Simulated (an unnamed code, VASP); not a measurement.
## WS2 (armchair WS2 ribbon N=9 bare edges): VASP beside the unnamed code

Aim: how closely do two programs agree when they are given the same cell, functional and k mesh? Of the first pair: The structure shown is the start of the unnamed-code relaxation below; VASP solves that cell, so the two are compared at the walk's first step.

Main program and level: unnamed code; plane waves, with VASP 6.6.1 beside it; PBE.

### Step 1. The starting structure

The cell holds 27 atoms: 9 W and 18 S. Its edges and angles: a = 19.720 Å, b = 10.140 Å, c = 5.508 Å, α = 90.0°, β = 90.0°, γ = 90.0°. Vacuum lies along a and b. The structure's axis is c.

### Step 2. The unnamed code: relaxation, PBE

The unnamed code runs on its default PAW (the set named soft_2) files.

The two programs are compared at the cell with which this relaxation starts, whose forces are those of its first step.

Contents of input.yaml:

```yaml
crystal:
  lattice:
    - [19.72, 0.0, 0.0]
    - [0.0, 10.14, 0.0]
    - [0.0, 0.0, 5.5079215681]
  atoms:
    - { symbol: W, position: [0.177484787, 0.5, 0.0], spin: 0.3 }
    - { symbol: W, position: [0.338742394, 0.5, 0.0] }
    - { symbol: W, position: [0.5, 0.5, 0.0] }
    - { symbol: W, position: [0.661257606, 0.5, 0.0] }
    - { symbol: W, position: [0.822515213, 0.5, 0.0], spin: 0.3 }
    - { symbol: S, position: [0.177484787, 0.654832347, 0.333333333] }
    - { symbol: S, position: [0.177484787, 0.345167653, 0.333333333] }
    - { symbol: S, position: [0.338742394, 0.654832347, 0.333333333] }
    - { symbol: S, position: [0.338742394, 0.345167653, 0.333333333] }
    - { symbol: S, position: [0.5, 0.654832347, 0.333333333] }
    - { symbol: S, position: [0.5, 0.345167653, 0.333333333] }
    - { symbol: S, position: [0.661257606, 0.654832347, 0.333333333] }
    - { symbol: S, position: [0.661257606, 0.345167653, 0.333333333] }
    - { symbol: S, position: [0.822515213, 0.654832347, 0.333333333] }
    - { symbol: S, position: [0.822515213, 0.345167653, 0.333333333] }
    - { symbol: W, position: [0.25811359, 0.5, 0.5] }
    - { symbol: W, position: [0.419371197, 0.5, 0.5] }
    - { symbol: W, position: [0.580628803, 0.5, 0.5] }
    - { symbol: W, position: [0.74188641, 0.5, 0.5] }
    - { symbol: S, position: [0.25811359, 0.654832347, 0.833333333] }
    - { symbol: S, position: [0.25811359, 0.345167653, 0.833333333] }
    - { symbol: S, position: [0.419371197, 0.654832347, 0.833333333] }
    - { symbol: S, position: [0.419371197, 0.345167653, 0.833333333] }
    - { symbol: S, position: [0.580628803, 0.654832347, 0.833333333] }
    - { symbol: S, position: [0.580628803, 0.345167653, 0.833333333] }
    - { symbol: S, position: [0.74188641, 0.654832347, 0.833333333] }
    - { symbol: S, position: [0.74188641, 0.345167653, 0.833333333] }
magnetization:
  spin_polarized: true
kpoints:
  mp_grid: { grid: [1, 1, 15] }
scf:
  occupations: { method: fermi_dirac, width: 0.05 }
hamiltonian:
  xc: pbe
relax:
  cell: { fix: [a, b, alpha, beta, gamma] }
  max_steps: 45
  f_tol: 0.03
```

Launch:

```console
dft run input.yaml --threads 4 --pin off --max-ram 16384MiB --backend cpu --events-out ev --progress --plain --runs-dir out
```

Numbers of over 12 decimals in the logs are rounded to 6 here.

Log:

```text
Engine: dft, aarch64-unknown-linux-gnu
Pseudopotentials: kind: paw
Pseudopotential: W, paw, valence charge 14, recommended cutoff 420 eV (normal), W.paw
Pseudopotential: S, paw, valence charge 6, recommended cutoff 420 eV (normal), S.paw
Functional definition: PBE
  parameter kappa = 0.804
  parameter beta = 0.066725
  exchange = pbe_x(kappa = kappa, mu = beta*pi^2/3)
  correlation = pbe_c(beta = beta)
Crystal: 27 atoms, lattice volume = 1101.368 Å³
Basis set: ecut = 420 eV, 21483 PW (Γ), exchange–correlation on 270×144×80 points (8 copies of the dense FFT grid, shifted against one another)
Bands: 145, of which v1, the nominal top of the filled ones, is band 117 counted from 1 (116 counted from 0)
Symmetry: 4 space group operations
Space group: Pmm2 (ITA 25), of the structure as read, at distance tolerance 1.0e-4 Å
Magnetic group: BNS 25.57 (UNI 155), of the structure as read, at distance tolerance 1.0e-4 Å
k-points: 8 of 15 (time reversal used)
Non-local potential: W, projectors of the file, l = 0: 3, l = 1: 2, l = 2: 2, l = 3: 1
Non-local potential: S, projectors of the file, l = 0: 2, l = 1: 2, l = 2: 2
PAW form: soft (Blöchl's): semilocal exchange-correlation on the pseudo side does not see the compensation charge
PAW one-centre angular grid: W, 590 points (default); XC on 64 Gauss nodes
PAW one-centre angular grid: S, 110 points (default); XC on 64 Gauss nodes
Initial density: superposition of atomic densities (neutral atoms: chi_scale 0, normalization atom)
Starting moments: Σ|m| = 0.6 μB on 2 of 27 sites
Initial wavefunctions: pseudopotential atomic-orbital guess
Functional: x = pbe(κ = 0.804, μ = 0.219515), c = pbe(β = 0.066725)
SCF iter   1: F=—  HF=-109719.361690 eV  |F-HF|=—  |Δ(HF+E_count)|=         —  Δρ=1.80e-2 (↑1.80e-2 ↓1.74e-2)  dr2=2.41e1  dr2_m=1.12e-2  M=0.024 μB ∫|m|=0.507 μB  β_m=0.30  ethr=3.10e-3  ⟨swp⟩=8.3  Hψ=10634  notcnv=0
Mixer restart at iter 1: flushing history
preconditioner: auto → Resta (q_TF=auto, 2.108 Å⁻¹)  ε∞=4.0  [insulator: Δε(μ)=0.272 eV  Ē_g=8.221 eV  σ=0.050 eV  W_gap=0.88  n_scr=168 (ndim 8)  ℏωp=14.2 eV  f_vac=0.475  D(μ)=0.52/eV (n_scr^D=0)  ε∞_Penn≈4.0  vacuum switching on, ρ_ref=4.9e-3 e/Å³]
spin=Collinear: Resta preconditioning applied to the charge; magnetization (m = ρ↑ − ρ↓) channel mixes plain (no charge-response kernel on spin).
SCF iter   2: F=—  HF=-109714.969891 eV  |F-HF|=—  |Δ(HF+E_count)|=    4.39e0  Δρ=1.07e-2 (↑1.07e-2 ↓1.06e-2)  dr2=7.32e0  dr2_m=5.04e-3  M=0.060 μB ∫|m|=0.483 μB  β_m=0.45  ethr=3.10e-3  ⟨swp⟩=3.0  Hψ=3888  notcnv=0  defer=224
SCF iter   3: F=—  HF=-109713.240287 eV  |F-HF|=—  |Δ(HF+E_count)|=    1.73e0  Δρ=4.33e-3 (↑4.16e-3 ↓4.33e-3)  dr2=8.51e-1  dr2_m=1.13e-3  M=0.123 μB ∫|m|=0.420 μB  β_m=0.59  ethr=3.10e-3  ⟨swp⟩=2.7  Hψ=3635  notcnv=0  defer=238
SCF iter   4: F=—  HF=-109713.349471 eV  |F-HF|=—  |Δ(HF+E_count)|=   1.09e-1  Δρ=1.73e-3 (↑1.73e-3 ↓1.64e-3)  dr2=3.41e-1  dr2_m=4.67e-4  M=0.094 μB ∫|m|=0.357 μB  β_m=0.55  ethr=3.63e-4  ⟨swp⟩=3.0  Hψ=4012  notcnv=0  defer=248
SCF iter   5: F=—  HF=-109713.324636 eV  |F-HF|=—  |Δ(HF+E_count)|=   2.48e-2  Δρ=8.51e-4 (↑8.40e-4 ↓8.51e-4)  dr2=6.63e-2  dr2_m=2.52e-4  M=0.101 μB ∫|m|=0.329 μB  β_m=0.57  ethr=1.46e-4  ⟨swp⟩=2.9  Hψ=3361  notcnv=0  defer=248
SCF iter   6: F=—  HF=-109713.325735 eV  |F-HF|=—  |Δ(HF+E_count)|=         —  Δρ=4.75e-4 (↑4.71e-4 ↓4.75e-4)  dr2=1.53e-2  dr2_m=7.22e-4  M=0.065 μB ∫|m|=0.230 μB  β_m=0.57  ethr=2.83e-5  ⟨swp⟩=2.0  Hψ=3617  notcnv=0  defer=250
SCF iter   7: F=—  HF=-109713.325934 eV  |F-HF|=—  |Δ(HF+E_count)|=   1.99e-4  Δρ=2.57e-4 (↑2.57e-4 ↓1.97e-4)  dr2=3.33e-3  dr2_m=2.86e-4  M=0.055 μB ∫|m|=0.189 μB  β_m=0.65  ethr=6.55e-6  ⟨swp⟩=2.0  Hψ=3294  notcnv=0  defer=248
SCF iter   8: F=—  HF=-109713.326568 eV  |F-HF|=—  |Δ(HF+E_count)|=   6.34e-4  Δρ=1.86e-4 (↑1.59e-4 ↓1.86e-4)  dr2=2.79e-3  dr2_m=1.57e-4  M=0.048 μB ∫|m|=0.160 μB  β_m=0.65  ethr=1.42e-6  ⟨swp⟩=2.0  Hψ=3298  notcnv=0  defer=249
SCF iter   9: F=—  HF=-109713.326636 eV  |F-HF|=—  |Δ(HF+E_count)|=   6.80e-5  Δρ=1.18e-4 (↑1.07e-4 ↓1.18e-4)  dr2=5.82e-4  dr2_m=8.22e-5  M=0.039 μB ∫|m|=0.127 μB  β_m=0.65  ethr=1.19e-6  ⟨swp⟩=1.8  Hψ=2364  notcnv=0  defer=249
SCF iter  10: F=—  HF=-109713.326711 eV  |F-HF|=—  |Δ(HF+E_count)|=   7.46e-5  Δρ=6.64e-5 (↑6.64e-5 ↓6.56e-5)  dr2=6.34e-5  dr2_m=3.89e-5  M=0.030 μB ∫|m|=0.097 μB  β_m=0.79  ethr=2.49e-7  ⟨swp⟩=2.0  Hψ=3297  notcnv=0  defer=249
SCF iter  11: F=—  HF=-109713.326805 eV  |F-HF|=—  |Δ(HF+E_count)|=   9.44e-5  Δρ=5.53e-5 (↑4.99e-5 ↓5.53e-5)  dr2=1.24e-4  dr2_m=1.84e-5  M=0.022 μB ∫|m|=0.071 μB  β_m=0.79  ethr=2.71e-8  ⟨swp⟩=2.7  Hψ=4285  notcnv=0  defer=249
SCF iter  12: F=—  HF=-109713.326845 eV  |F-HF|=—  |Δ(HF+E_count)|=   3.98e-5  Δρ=3.09e-5 (↑2.66e-5 ↓3.09e-5)  dr2=9.32e-6  dr2_m=7.61e-6  M=0.015 μB ∫|m|=0.046 μB  β_m=0.89  ethr=2.71e-8  ⟨swp⟩=2.2  Hψ=4110  notcnv=0  defer=249
[...]
SCF iter   4: F=—  HF=-109714.585478 eV  |F-HF|=—  |Δ(HF+E_count)|=   6.23e-9  Δρ=2.02e-7 (↑1.83e-7 ↓2.02e-7)  dr2=3.79e-9  dr2_m=5.32e-12  M=-0.000 μB ∫|m|=0.000 μB  β_m=0.66  ethr=3.52e-12  ⟨swp⟩=2.0  Hψ=3329  notcnv=0
[...]
relax step   7: F+E_penalty+E_count = -109714.58547750 eV  Δ(F+E_penalty+E_count) = +3.420e-4 eV  max|allowed force component| = 1.291e-2 eV/Å  Δτ_max = 0.0000 Å  P = +0.020 GPa  Ω = 1096.254 Å³  fix = [a, b, alpha, beta, gamma]  reactions: a +0.003, b +0.053 GPa  stress off target by 5.13e-3 GPa on what of the cell is left free  SCF on the basis re-selected at this cell (its energy is not comparable with the rows above)  (8 SCF iters)
basis re-selected at this cell: Δ(F+E_penalty+E_count) = +3.420e-4 eV, ΔP = +0.000 GPa vs the last step (what re-selecting the basis moved, of the pressure what is left beyond the Pulay correction that the steps carried, after the strain that the cell walked since its last selection, with what the two solves' SCF thresholds leave and, on support functions, any second-order correction that the steps lacked; it is no m [...]
SCF converged after 8 iterations
Magnetization: -0.0000 μB (117.0000 up, 117.0000 down)
Absolute magnetization: 0.0000 μB (∫|ρ↑−ρ↓|, with the PAW one-centre terms)
Spin contamination: 0.0000 ħ² per cell (⟨S²⟩ above its minimum at these occupations)
Per-site moments (μB) at R_I (Å): [(-2.634484093127059e-7, 0.942271), (8.604738920065317e-8, 0.996032), (-1.5981278947534054e-8, 0.995768), (8.604738911595944e-8, 0.996032), (-2.6344840927398243e-7, 0.942271), (3.571872956612125e-8, 0.942271), (3.5718729419637155e-8, 0.942271), (-1.5046880150756076e-8, 0.999441), (-1.5046880352609202e-8, 0.999441), (1.447843110840459e-9, 0.995768), (1.447842971874189e-9, 0.995768), ( [...]
Free energy (F): -109714.585478 eV
Harris-Foulkes:  -109714.585478 eV  (|F-HF|=8.73e-11)
Internal energy: -109714.579409 eV  (E = F + TS)
E sigma→0 (E₀):  -109714.582443 eV
Entropy (-TS):   -0.006068 eV (-0.225 meV/atom)
Fermi energy:    2.183940 eV
--- Per-component energies (eV) ---
  E_band       = -3841.197048
  E_kinetic    = 5974.587487
  E_local      = -65430.925675  (includes V_loc(G=0)·N_el)
  E_nonlocal   = 518.866107
  E_hartree    = 30014.207012
  E_xc         = -4146.086914
  E_vxc        = -3716.790270  (∫ρ·V_xc dr)
  E_paw        = -87867.912507  (= ΣΔE_a)
  E_vpaw       = -1215.348047  (= ΣTr[D̂ρ^β])
  E_aug_tail   = -0.000525  (compensation charges beyond the density's cutoff)
  E_ewald      = 11222.685607
  E_smearing   = -0.006068  (= −TS)
  E_closure    = 0.000000  (closes the sum)
  Σ components = -109714.585478   (vs F -109714.585478, Δ=0.00e0)
--- Forces (eV/Å), atoms counted from 1 ---
  atom   1  W     -0.00316949     0.00000000     0.00926039
  atom   2  W      0.00128582    -0.00000000    -0.00152110
  atom   3  W      0.00000000    -0.00000000    -0.00097309
  atom   4  W     -0.00128582     0.00000000    -0.00152110
  atom   5  W      0.00316949    -0.00000000     0.00926039
  atom   6  S     -0.00201958     0.00435788    -0.00337156
  atom   7  S     -0.00201958    -0.00435788    -0.00337156
  atom   8  S     -0.00272908     0.00524801    -0.00074719
  atom   9  S     -0.00272908    -0.00524801    -0.00074719
  atom  10  S     -0.00000000     0.00125860    -0.00113862
  atom  11  S      0.00000000    -0.00125860    -0.00113862
  atom  12  S      0.00272908     0.00524801    -0.00074719
  atom  13  S      0.00272908    -0.00524801    -0.00074719
  atom  14  S      0.00201958     0.00435788    -0.00337156
  atom  15  S      0.00201958    -0.00435788    -0.00337156
  atom  16  W      0.01290537    -0.00000000     0.00109176
  atom  17  W     -0.00294291    -0.00000000    -0.00496614
  atom  18  W      0.00294291    -0.00000000    -0.00496614
  atom  19  W     -0.01290537     0.00000000     0.00109176
  atom  20  S      0.00030263     0.00173287     0.00078546
  atom  21  S      0.00030263    -0.00173287     0.00078546
  atom  22  S     -0.00073950    -0.00157529     0.00221242
  atom  23  S     -0.00073950     0.00157529     0.00221242
  atom  24  S      0.00073950    -0.00157529     0.00221242
  atom  25  S      0.00073950     0.00157529     0.00221242
  atom  26  S     -0.00030263     0.00173287     0.00078546
  atom  27  S     -0.00030263    -0.00173287     0.00078546
  max |Σ_I F_I| component: 3.96e-6 eV/Å
--- Stress (GPa, compression-positive) ---
        0.002592      -0.000000      -0.000000
       -0.000000       0.053386       0.000000
       -0.000000       0.000000       0.005131
  P = ⅓ Tr σ = 0.0204 GPa (0.204 kbar)
--- Relaxed structure (6 steps of the walk, 6 accepted, 1 SCFs on fresh bases) ---
  F+E_penalty+E_count = -109714.58547750 eV   max|allowed force component| = 1.291e-2 eV/Å   (the final SCF, on the basis selected at the relaxed cell)
  cell:  # Å, volume = 1096.2536 Å³
    - [19.72, 0.0, 0.0]
    - [0.0, 10.14, 0.0]
    - [0.0, 0.0, 5.482343]
  atoms:
    - { symbol: W, position: [0.190103, 0.5, 0.031378] }
    - { symbol: W, position: [0.337766, 0.5, -0.00786621] }
    - { symbol: W, position: [0.500000, 0.5, 0.00125937] }
    - { symbol: W, position: [0.662234, 0.5, -0.00786621] }
    - { symbol: W, position: [0.809897, 0.5, 0.031378] }
    - { symbol: S, position: [0.171417, 0.656785, 0.322925] }
    - { symbol: S, position: [0.171417, 0.343215, 0.322925] }
    - { symbol: S, position: [0.336230, 0.651218, 0.334271] }
    - { symbol: S, position: [0.336230, 0.348782, 0.334271] }
    - { symbol: S, position: [0.500000, 0.655864, 0.334088] }
    - { symbol: S, position: [0.500000, 0.344136, 0.334088] }
    - { symbol: S, position: [0.663770, 0.651218, 0.334271] }
    - { symbol: S, position: [0.663770, 0.348782, 0.334271] }
    - { symbol: S, position: [0.828583, 0.656785, 0.322925] }
    - { symbol: S, position: [0.828583, 0.343215, 0.322925] }
    - { symbol: W, position: [0.252163, 0.5, 0.510925] }
    - { symbol: W, position: [0.419457, 0.5, 0.500420] }
    - { symbol: W, position: [0.580543, 0.5, 0.500420] }
    - { symbol: W, position: [0.747837, 0.5, 0.510925] }
    - { symbol: S, position: [0.258757, 0.661462, 0.824371] }
    - { symbol: S, position: [0.258757, 0.338538, 0.824371] }
    - { symbol: S, position: [0.419417, 0.655395, 0.833645] }
    - { symbol: S, position: [0.419417, 0.344605, 0.833645] }
    - { symbol: S, position: [0.580583, 0.655395, 0.833645] }
    - { symbol: S, position: [0.580583, 0.344605, 0.833645] }
    - { symbol: S, position: [0.741243, 0.661462, 0.824371] }
    - { symbol: S, position: [0.741243, 0.338538, 0.824371] }
```

Elapsed: 13 min, on 4 threads of Arm Neoverse V2, shared host; peak memory 3.9 GiB.

Reading the cycles: dr2 is the Hartree energy of the density residual (eV), the measure of convergence; HF is the Harris–Foulkes estimate of the energy, which meets the free energy F at convergence.

(Part 1 of 3 ends here.)

[Lines on the potential files, build, host, timing and source positions are cut from VASP's logs without a mark.]

[Logs are printed without paths, hosts, clocks, repeated set-up lines and the standing remarks that a program may print on its own settings, such as how far it seeks lower states.]

[Hosts, paths, dates, database ids (printed as entryN), source tags and the programs' standing remarks are cut or masked in the printed files.]

[VASP runs that did not converge can be left out without a line of their own.]
